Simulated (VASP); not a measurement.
Wanted: the native input for a VASP 6.6.1 run.

* Task: single point
* Functional: PBE
* Dispersion: D3(BJ)
* Potentials or basis: VASP PAW PBE potentials, release 64 (Al, P, Cl)
* Cutoff: 520 eV
* k mesh: 9 × 9 × 1
* Occupations: gaussian, width 0.02 eV
* Spin: no spin polarisation
* Dipole correction: yes
* Further INCAR settings: ALGO = Normal; EDIFF = 1e-06; NBANDS = 19

The structure of AlPCl2 lies in POSCAR:

```
AlPCl2
1.0
    3.7726841875      0.0000000000      0.0000000000
   -1.8863420937      3.2672403468      0.0000000000
    0.0000000000      0.0000000000     33.9600000000
Al P Cl
1 1 2
Direct
    0.3333333333      0.6666666667      0.4843476482
    0.6666666667      0.3333333333      0.4595142536
    0.3333333333      0.6666666667      0.5459543078
    0.6666666667      0.3333333333      0.3988763699
```

The cell was built by a generator and needn't be a form met in nature.

The cell isn't the ideal one: biaxial strain -0.040, atoms relaxed.

The input as run:

INCAR

```
ALGO = Normal ; DIPOL = 0.5 0.5 0.472
EDIFF = 1E-6 ; ENCUT = 520
GGA = PE ; IDIPOL = 3
ISIF = 2 ; ISMEAR = 0
IVDW = 12 ; LASPH = True
LCHARG = True ; LDIPOL = True
LELF = True ; LREAL = False
LVACPOTAV = True ; LVHAR = True
LWAVE = False ; NBANDS = 19
NELM = 100 ; PREC = Accurate
SIGMA = 0.02
```

KPOINTS

```
k-points
0
Gamma
  9 9 1
```

Potentials or basis: VASP PAW PBE potentials, release 64 (Al, P, Cl).

Command:

```bash
$ cat potpaw_PBE.64/Al/POTCAR potpaw_PBE.64/P/POTCAR potpaw_PBE.64/Cl/POTCAR > POTCAR
$ mpirun -np 1 vasp_std > vasp.out
```

It gave:

```json
{
 "Largest force": "0.105 eV/Å",
 "Band gap on the k mesh": "1.64 eV, direct",
 "Dispersion energy per atom": "-0.184 eV",
 "Ionisation potential of the upper face": "6.87 eV"
}
```

It took 100 s on 1 thread of AMD EPYC 9R45 96-Core Processor (Zen 5) (shared host), peak memory 0.5 GiB.
